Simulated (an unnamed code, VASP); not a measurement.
# As2S3 (relaxed from arsenic sulfide glass): VASP beside the unnamed code, part 2 of 3

Wanted: the spread between two codes on one cell, functional and k mesh. Of the first pair: The structure shown is the end of the unnamed-code relaxation below.

VASP 6.6.1 and the unnamed code.

So far: Starting point; the unnamed code: relaxation, PBE with D3(BJ).

### Step 3. VASP: single point, PBE with D3(BJ), cell relaxed in part

Level of this step: PBE with D3(BJ); plane waves and PAW (As, S) (VASP).

The same cell, functional, mesh and smearing now go to VASP, with its own data sets.

Lines of VASP's logs that name or quote its potential files are left out.

INCAR reads:

```
SYSTEM = As2S3
PREC = Accurate
ENCUT = 500
EDIFF = 1E-06
NELM = 120
ISMEAR = -1
SIGMA = 0.05
LREAL = Auto
ALGO = Normal
GGA = PE
IVDW = 12
NBANDS = 176
LORBIT = 11
LWAVE = .FALSE.
LCHARG = .FALSE.
ISIF = 2
LASPH = .TRUE.
GGA_COMPAT = .FALSE.
EFERMI = MIDGAP
NCORE = 2
```

POSCAR reads:

```
As2S3
1.0
   10.9048420000      0.0000000000      0.0000000000
    0.0000000000     10.6609420000      0.0000000000
    0.0000000000      0.0000000000     11.0259730000
As S
20 30
Direct
    0.4075600000      0.8398300000      0.0855000000
    0.9123200000      0.1795300000      0.4941100000
    0.5712800000      0.3010900000      0.5082800000
    0.1811100000      0.7344500000      0.3906300000
    0.2685900000      0.4110100000      0.4126200000
    0.0494100000      0.0667600000      0.3521600000
    0.9199100000      0.3652200000      0.9142200000
    0.2161700000      0.4998700000      0.9931300000
    0.8317900000      0.5745700000      0.6786400000
    0.3622900000      0.3253300000      0.0509100000
    0.8108800000      0.8132100000      0.4974100000
    0.8207400000      0.7773800000      0.9476700000
    0.1476400000      0.4754400000      0.6113300000
    0.0860700000      0.8827700000      0.7446700000
    0.5861600000      0.2753500000      0.8155600000
    0.6175000000      0.5102800000      0.7526400000
    0.3353400000      0.7673000000      0.5630200000
    0.8863800000      0.1214000000      0.9121000000
    0.1748900000      0.0379500000      0.0113300000
    0.6954000000      0.8958200000      0.2346400000
    0.1274400000      0.3473300000      0.8761400000
    0.7257100000      0.6489600000      0.0545500000
    0.2639200000      0.6195100000      0.6990600000
    0.0250700000      0.8984800000      0.4771400000
    0.8580100000      0.3563000000      0.7157000000
    0.0342400000      0.0958800000      0.7700200000
    0.7843200000      0.6953600000      0.3410900000
    0.3474700000      0.5818200000      0.3352200000
    0.5465100000      0.9877600000      0.0125400000
    0.0937500000      0.5001000000      0.1627200000
    0.7023700000      0.9808600000      0.4288400000
    0.1224100000      0.1909100000      0.5067900000
    0.0463100000      0.5956000000      0.4744800000
    0.5459500000      0.5073800000      0.5596400000
    0.9533100000      0.6353700000      0.8279000000
    0.1325400000      0.8404700000      0.9450800000
    0.8623300000      0.3644600000      0.3954300000
    0.9867000000      0.0883800000      0.0929300000
    0.5964700000      0.0829600000      0.1663800000
    0.4113500000      0.2598700000      0.3759200000
    0.6778600000      0.8049600000      0.7704600000
    0.1232100000      0.3479200000      0.2705000000
    0.2718700000      0.9723500000      0.1858100000
    0.3840100000      0.2733100000      0.8456300000
    0.2795800000      0.9371100000      0.6730500000
    0.5301300000      0.7004200000      0.8130000000
    0.6498500000      0.3271500000      0.0050400000
    0.5230800000      0.4610800000      0.0548200000
    0.5121200000      0.7878800000      0.2532500000
    0.6871300000      0.3225800000      0.3380400000
```

KPOINTS reads:

```
Automatic mesh
0
Gamma
1 1 1
0 0 0
```

PAW data sets: As and S (PBE family, release 64).

Launch:

```bash
$ mpirun -np 8 vasp_gam
```

Numbers of over 12 decimals in the logs are rounded to 6 here.

Output:

```text
[banner, memory and clock lines left out]
running    8 mpi-ranks, on    1 nodes
[...]
LDA part: xc-table for (Slater+PW92), standard interpolation
 POSCAR, INCAR and KPOINTS ok, starting setup
[...]
entering main loop
       N       E                     dE             d eps       ncg     rms          rms(c)
DAV:   1     0.226519930486E+04    0.22652E+04   -0.12764E+05   352   0.138E+03
DAV:   2     0.565357013609E+02   -0.22087E+04   -0.21049E+04   464   0.256E+02
DAV:   3    -0.211797870331E+03   -0.26833E+03   -0.26409E+03   408   0.923E+01
DAV:   4    -0.223271847171E+03   -0.11474E+02   -0.11353E+02   480   0.203E+01
[...]
DAV:  17    -0.217704498379E+03   -0.75947E-05   -0.17186E-05   448   0.741E-03    0.105E-02
DAV:  18    -0.217704497228E+03    0.11512E-05   -0.15335E-06   256   0.334E-03    0.554E-03
DAV:  19    -0.217704497431E+03   -0.20356E-06   -0.16011E-06   224   0.236E-03
   1 F= -.23146169E+03 E0= -.23146156E+03  d E =-.252824E-03
```

Hardware: 8 MPI ranks of Intel Xeon 6975P-C (Granite Rapids), shared host.

OUTCAR, selected parts (step 3):

```text
 Edisp (eV)  -13.75719

  Total       0.09248    -0.30109    -0.08783     2.25141    -1.77766     0.59417
  in kB       0.11560    -0.37633    -0.10978     2.81406    -2.22192     0.74266
  external pressure =       -0.12 kB  Pullay stress =        0.00 kB

 POSITION                                       TOTAL-FORCE (eV/Angst)
 -----------------------------------------------------------------------------------
      4.44438      8.95338      0.94272         0.022796     -0.003661     -0.042453
      9.94871      1.91396      5.44804        -0.054723      0.004917      0.028774
      6.22972      3.20990      5.60428         0.026330     -0.026175      0.019620
      1.97498      7.82993      4.30708        -0.005869      0.004524     -0.034585
      2.92893      4.38175      4.54954        -0.004956      0.015181     -0.013245
      0.53881      0.71172      3.88291         0.027955      0.004154     -0.036553
     10.03147      3.89359     10.08017        -0.000517      0.030179      0.002415
      2.35730      5.32909     10.95022         0.000539      0.026920     -0.014001
      9.07054      6.12546      7.48267         0.004225     -0.021281     -0.043631
      3.95072      3.46832      0.56133        -0.010145     -0.045649      0.001033
      8.84252      8.66958      5.48443         0.007235     -0.017698      0.007729
      8.95004      8.28760     10.44898         0.005386      0.018935     -0.011630
      1.60999      5.06864      6.74051        -0.024418     -0.016355      0.007786
      0.93858      9.41116      8.21071         0.002080     -0.013180     -0.015127
[...]
-----------------------------------------------------------------------------------
    total drift:                                0.015698     -0.018148      0.026137

  FREE ENERGIE OF THE ION-ELECTRON SYSTEM (eV)
  ---------------------------------------------------
  free  energy   TOTEN  =      -231.4616872006 eV

  energy  without entropy=     -231.4614343767  energy(sigma->0) =     -231.46156079

[... 3 further parts left out ...]
[key lines of the parts left out:]
E-fermi :   3.0954
```

The run ends at a pressure of -0.01 GPa, with forces up to 0.18 eV/Å.

### Step 4. Side by side

Known differences besides the potentials themselves: the data sets hold 480 valence electrons in the unnamed code (on its default PAW (the set named soft_2) files) and 280 in VASP; the cutoff is 420 eV in the unnamed code and 500 eV in VASP (PREC = Accurate, projectors in real space). Total energies have different zeros and are not compared.

The two programs side by side:

```csv
quantity,unnamed code,VASP,difference
pressure (GPa),0.00,-0.01,+0.01
gap on the k mesh (eV),0.898,0.906,-0.008
```

Forces on 7 of the 50 atoms, those with the largest forces and the largest differences (eV/Å; atoms numbered as in POSCAR):

```csv
atom,"unnamed code x, y, z","VASP x, y, z"
S29,"0.001, 0.021, 0.008","0.035, 0.088, 0.111"
S30,"-0.017, -0.004, 0.010","-0.006, -0.104, 0.096"
S39,"-0.010, -0.007, -0.005","-0.043, -0.072, -0.111"
S41,"-0.022, -0.021, 0.001","-0.140, -0.103, 0.035"
S42,"0.001, 0.017, -0.016","-0.012, 0.121, -0.094"
S46,"0.022, 0.015, -0.019","0.138, 0.086, -0.052"
S50,"-0.002, -0.012, 0.003","0.115, 0.016, 0.033"
```

The forces differ by 36 meV/Å r.m.s., where the r.m.s. force is 0.013 eV/Å in the unnamed code and 0.040 eV/Å in VASP: the atoms lie near their places of rest in the unnamed code, so a percentage would say little (all taken over all components). A gap on the mesh is an upper bound, since the band edges may lie between its points.

### Step 5. The unnamed code: relaxation, PBEsol

The two programs are compared at the cell with which this relaxation starts, whose forces are those of its first step. The cell compared in this pair holds 1546.89 Å³, against 1281.83 Å³ for the pair before.

The structure compared here is the start of the unnamed-code relaxation; VASP solves that cell, so the two are compared at the walk's first step.

input.yaml reads:

```yaml
crystal:
  lattice:
    - [11.38583, 0.0, 0.0]
    - [0.0, 11.41995, 0.0]
    - [0.0, 0.0, 11.89682]
  atoms:
    - { symbol: As, position: [0.41998, 0.86704, 0.08452] }
    - { symbol: As, position: [0.91321, 0.16772, 0.50585] }
    - { symbol: As, position: [0.57191, 0.31834, 0.51345] }
    - { symbol: As, position: [0.16237, 0.75181, 0.40905] }
    - { symbol: As, position: [0.27646, 0.43775, 0.40079] }
    - { symbol: As, position: [0.03182, 0.05457, 0.3678] }
    - { symbol: As, position: [0.94179, 0.35171, 0.91361] }
    - { symbol: As, position: [0.22968, 0.48515, 0.98513] }
    - { symbol: As, position: [0.84702, 0.5565, 0.69989] }
    - { symbol: As, position: [0.37471, 0.32297, 0.02794] }
    - { symbol: As, position: [0.79005, 0.80562, 0.48119] }
    - { symbol: As, position: [0.79968, 0.77278, 0.93413] }
    - { symbol: As, position: [0.1376, 0.48051, 0.57395] }
    - { symbol: As, position: [0.06675, 0.8822, 0.76495] }
    - { symbol: As, position: [0.59193, 0.28839, 0.80583] }
    - { symbol: As, position: [0.62739, 0.5057, 0.74188] }
    - { symbol: As, position: [0.30747, 0.76127, 0.57359] }
    - { symbol: As, position: [0.91382, 0.12555, 0.91682] }
    - { symbol: As, position: [0.1844, 0.02102, 0.00076] }
    - { symbol: As, position: [0.6794, 0.91181, 0.2429] }
    - { symbol: S, position: [0.14067, 0.34199, 0.87812] }
    - { symbol: S, position: [0.70252, 0.67346, 0.04665] }
    - { symbol: S, position: [0.24951, 0.5989, 0.67478] }
    - { symbol: S, position: [0.01529, 0.89426, 0.48298] }
    - { symbol: S, position: [0.87646, 0.35379, 0.73231] }
    - { symbol: S, position: [0.0448, 0.08732, 0.77829] }
    - { symbol: S, position: [0.77115, 0.70615, 0.33208] }
    - { symbol: S, position: [0.34106, 0.60578, 0.3495] }
    - { symbol: S, position: [0.54752, 0.01801, 0.04005] }
    - { symbol: S, position: [0.12554, 0.49405, 0.1522] }
    - { symbol: S, position: [0.68963, 0.9693, 0.42954] }
    - { symbol: S, position: [0.11155, 0.18222, 0.49511] }
    - { symbol: S, position: [0.03916, 0.60465, 0.46215] }
    - { symbol: S, position: [0.56577, 0.51181, 0.5604] }
    - { symbol: S, position: [0.93878, 0.62505, 0.84741] }
    - { symbol: S, position: [0.10993, 0.84171, 0.9487] }
    - { symbol: S, position: [0.86312, 0.34043, 0.41336] }
    - { symbol: S, position: [0.0211, 0.10291, 0.08017] }
    - { symbol: S, position: [0.59003, 0.09024, 0.19324] }
    - { symbol: S, position: [0.41657, 0.29365, 0.38971] }
    - { symbol: S, position: [0.66761, 0.78365, 0.76824] }
    - { symbol: S, position: [0.15096, 0.35942, 0.26162] }
    - { symbol: S, position: [0.265, 0.96618, 0.16858] }
    - { symbol: S, position: [0.39876, 0.28372, 0.83661] }
    - { symbol: S, position: [0.2556, 0.90602, 0.69394] }
    - { symbol: S, position: [0.53505, 0.67166, 0.80505] }
    - { symbol: S, position: [0.6546, 0.32283, 0.98527] }
    - { symbol: S, position: [0.53479, 0.44318, 0.04338] }
    - { symbol: S, position: [0.503, 0.80887, 0.24599] }
    - { symbol: S, position: [0.69346, 0.31749, 0.35829] }
kpoints:
  mp_grid: { grid: [1, 1, 1] }
hamiltonian:
  xc: pbesol
scf:
  occupations: { method: fermi_dirac, width: 0.05 }
output:
  forces: true
  stress: true
relax:
  f_tol: 0.04
  max_steps: 60
  cell: { stress_tol: 0.1, fix: [alpha, beta, gamma] }
```

Launch:

```bash
$ dft run input.yaml --threads 4 --pin off --max-ram 15360MiB --backend cpu --events-out ev --progress --plain --runs-dir out
```

Output:

```text
[...]
Crystal: 50 atoms, lattice volume = 1546.891 Å³
Basis set: ecut = 420 eV, 30199 PW (Γ), exchange–correlation on 160×160×160 points (8 copies of the dense FFT grid, shifted against one another)
Bands: 290, of which v1, the nominal top of the filled ones, is band 240 counted from 1 (239 counted from 0)
Symmetry: 1 space group operations
[...]
k-points: 1
[...]
- { symbol: S, position: [0.042700, 0.101245, 0.773089] }
    - { symbol: S, position: [0.790506, 0.706736, 0.320604] }
    - { symbol: S, position: [0.344428, 0.586385, 0.349385] }
[...]
- { symbol: S, position: [0.664245, 0.312577, 0.992978] }
    - { symbol: S, position: [0.541942, 0.444317, 0.050414] }
    - { symbol: S, position: [0.505285, 0.790213, 0.252366] }
    - { symbol: S, position: [0.687772, 0.321408, 0.346332] }
[key lines of the parts left out:]
SCF converged after 6 iterations
Free energy (F): -122808.173170 eV
Fermi energy:    5.114752 eV
P = ⅓ Tr σ = 0.0138 GPa (0.138 kbar)
```

The job ended after 2.1 min (4 threads of Arm Neoverse V1, shared host; peak memory 1.6 GiB).

### Step 6. VASP: single point, PBEsol, start cell, pair 2

The same cell, functional, mesh and smearing now go to VASP, with its own data sets.

Changes to INCAR since step 3:

```diff
@@ -2,3 +2,3 @@
 PREC = Accurate
-ENCUT = 500
+ENCUT = 400
 EDIFF = 1E-06
@@ -9,4 +9,3 @@
 ALGO = Normal
-GGA = PE
-IVDW = 12
+GGA = PS
 NBANDS = 176
```

POSCAR reads:

```
As2S3
1.0
   11.3858300000      0.0000000000      0.0000000000
    0.0000000000     11.4199500000      0.0000000000
    0.0000000000      0.0000000000     11.8968200000
As S
20 30
Direct
    0.4199781658      0.8670440764      0.0845183839
    0.9132140564      0.1677240268      0.5058494623
    0.5719126318      0.3183376460      0.5134481315
    0.1623684878      0.7518071445      0.4090504858
    0.2764576671      0.4377514788      0.4007877735
    0.0318202538      0.0545711671      0.3677957639
    0.9417934397      0.3517090705      0.9136138901
    0.2296802253      0.4851509858      0.9851287991
    0.8470177405      0.5564998095      0.6998929126
    0.3747113737      0.3229698904      0.0279402395
    0.7900521965      0.8056164869      0.4811874097
    0.7996781965      0.7727792153      0.9341319781
    0.1376008600      0.4805099847      0.5739516947
    0.0667496353      0.8822017610      0.7649523150
    0.5919287395      0.2883900542      0.8058287845
    0.6273938747      0.5057027395      0.7418789223
    0.3074698990      0.7612730353      0.5735902535
    0.9138200728      0.1255522135      0.9168164266
    0.1843958675      0.0210158538      0.0007565047
    0.6793971103      0.9118078450      0.2428968413
    0.1406660735      0.3419892381      0.8781170094
    0.7025223458      0.6734617927      0.0466511219
    0.2495118933      0.5988992947      0.6747769572
    0.0152909362      0.8942596071      0.4829778042
    0.8764578428      0.3537931427      0.7323133409
    0.0448013013      0.0873208727      0.7782920142
    0.7711515103      0.7061502021      0.3320803374
    0.3410642878      0.6057819868      0.3494967563
    0.5475226663      0.0180123381      0.0400527200
    0.1255420114      0.4940476972      0.1522003359
    0.6896291267      0.9693037185      0.4295433570
    0.1115509366      0.1822162094      0.4951070958
    0.0391627137      0.6046523846      0.4621487086
    0.5657734219      0.5118060937      0.5604018553
    0.9387809233      0.6250465195      0.8474113250
    0.1099261099      0.8417112159      0.9486988960
    0.8631166986      0.3404305623      0.4133625624
    0.0210963979      0.1029076309      0.0801726848
    0.5900316446      0.0902368224      0.1932365119
    0.4165704213      0.2936527743      0.3897091828
    0.6676105299      0.7836461631      0.7682389075
    0.1509595699      0.3594236402      0.2616161294
    0.2649960521      0.9661776102      0.1685828650
    0.3987588081      0.2837227834      0.8366101193
    0.2555984061      0.9060197286      0.6939417424
    0.5350510239      0.6716579320      0.8050470630
    0.6546031339      0.3228297847      0.9852716945
    0.5347875385      0.4431805743      0.0433813406
    0.5030024162      0.8088739443      0.2459901049
    0.6934584479      0.3174882552      0.3582890218
```

KPOINTS is that of step 3.

Launch:

```bash
$ mpirun -np 8 vasp_gam
```

Output:

```text
[banner, memory and clock lines left out]
running    8 mpi-ranks, on    1 nodes
[...]
|                                                                             |
|               ----> ADVICE to this user running VASP <----                  |
|                                                                             |
|     You enforced a specific xc type in the INCAR file but a different       |
|     [... a line on the potential file left out ...]
|     I HOPE YOU KNOW WHAT YOU ARE DOING!                                     |
|                                                                             |

 LDA part: xc-table for (Slater+PW92), standard interpolation
 POSCAR, INCAR and KPOINTS ok, starting setup
[...]
entering main loop
       N       E                     dE             d eps       ncg     rms          rms(c)
DAV:   1     0.206362859343E+04    0.20636E+04   -0.10819E+05   352   0.113E+03
DAV:   2     0.226798687827E+02   -0.20409E+04   -0.19757E+04   464   0.234E+02
DAV:   3    -0.227428081060E+03   -0.25011E+03   -0.24556E+03   408   0.866E+01
DAV:   4    -0.239139842135E+03   -0.11712E+02   -0.11602E+02   480   0.198E+01
[...]
DAV:  19    -0.233622910658E+03   -0.28294E-05   -0.18436E-06   264   0.300E-03    0.518E-03
DAV:  20    -0.233622913127E+03   -0.24691E-05   -0.18448E-06   304   0.318E-03    0.366E-03
DAV:  21    -0.233622913125E+03    0.20646E-08   -0.41542E-07   248   0.130E-03
   1 F= -.23362291E+03 E0= -.23362285E+03  d E =-.121988E-03
```

From OUTCAR (step 6):

```text
  Total      -15.3795737    -15.0239855    -14.2986683      2.7734620     -1.1216145     -1.0550674
  in kB      -15.9292413    -15.5609444    -14.8097042      2.8725858     -1.1617011     -1.0927756
  external PRESSURE =     -15.4332966 kB  Pullay stress =       0.0000000 kB

 POSITION                                       TOTAL-FORCE (eV/Angst)
 -----------------------------------------------------------------------------------
      4.78180      9.90160      1.00550         0.013915      0.133928      0.111619
     10.39770      1.91540      6.01800         0.076127      0.054034     -0.084309
      6.51170      3.63540      6.10840        -0.001555      0.120451     -0.086823
      1.84870      8.58560      4.86640         0.013269     -0.053387      0.132398
      3.14770      4.99910      4.76810        -0.019684      0.048501     -0.037752
      0.36230      0.62320      4.37560         0.017631      0.039759      0.143935
     10.72310      4.01650     10.86910         0.052657     -0.027240     -0.143648
      2.61510      5.54040     11.71990        -0.077624     -0.180362      0.011713
      9.64400      6.35520      8.32650        -0.015773     -0.054719      0.100925
      4.26640      3.68830      0.33240         0.059831      0.089092     -0.134798
      8.99540      9.20010      5.72460         0.036284      0.016633     -0.138651
      9.10500      8.82510     11.11320        -0.073642     -0.146973     -0.086598
      1.56670      5.48740      6.82820         0.039180      0.106496     -0.087226
      0.76000     10.07470      9.10050         0.072135      0.043656      0.066976
[...]
-----------------------------------------------------------------------------------
    total drift:                               -0.011041     -0.000887     -0.027876

  FREE ENERGIE OF THE ION-ELECTRON SYSTEM (eV)
  ---------------------------------------------------
  free  energy   TOTEN  =      -233.6229131249 eV

  energy  without entropy=     -233.6227911372  energy(sigma->0) =     -233.62285213

[... 1 part as in an earlier step ...]

[... 2 further parts left out ...]
[key lines of the parts left out:]
E-fermi :   1.5580
```

The PAW data sets were made with PBE, which is usual practice but a small mismatch for other functionals.

### Step 7. Differences

What differs besides the data sets and the points named for the pairs above, as far as they apply: the data sets hold 480 valence electrons in the unnamed code (on its default PAW (the set named soft_2) files) and 280 in VASP; the cutoff is 420 eV in the unnamed code and 400 eV in VASP (PREC = Accurate, projectors in real space); the unnamed code makes its cores anew for this functional, VASP keeps those of its PBE data sets. Total energies have different zeros and are not compared.

Forces on 8 of the 50 atoms, those with the largest forces and the largest differences (eV/Å; atoms numbered as in POSCAR):

```csv
atom,"unnamed code x, y, z","VASP x, y, z"
S27,"-0.042, 0.233, 0.121","-0.044, 0.197, 0.078"
S29,"-0.026, -0.028, 0.263","0.007, 0.022, 0.335"
S30,"0.151, -0.153, 0.010","0.149, -0.217, 0.091"
S41,"-0.018, -0.247, 0.125","-0.097, -0.308, 0.141"
S46,"0.250, -0.003, -0.071","0.314, 0.071, -0.084"
S47,"-0.166, 0.061, -0.121","-0.219, 0.122, -0.064"
S48,"-0.010, -0.164, -0.147","0.068, -0.200, -0.174"
S50,"0.006, -0.020, 0.186","0.104, -0.009, 0.191"
```

The forces differ by 35 meV/Å r.m.s., which is 32.6 % of the r.m.s. force of 0.107 eV/Å (both taken over all components).

### Step 8. The unnamed code: relaxation, PBEsol

This run makes the geometry at which the two programs are then compared. The cell compared in this pair holds 1315.84 Å³, against 1546.89 Å³ for the pair before.

The structure compared here is the end of the unnamed-code relaxation.

This is the run of step 5 again, met here at its other cell.

[end of part 2 of 3]

[Lines on the potential files, build, host, timing and source positions are cut from VASP's logs without a mark.]

[Logs are printed without paths, hosts, clocks, repeated set-up lines and the standing remarks that a program may print on its own settings, such as how far it seeks lower states.]

[Hosts, paths, dates, database ids (printed as entryN), source tags and the programs' standing remarks are cut or masked in the printed files.]

[VASP runs that did not converge can be left out without a line of their own.]
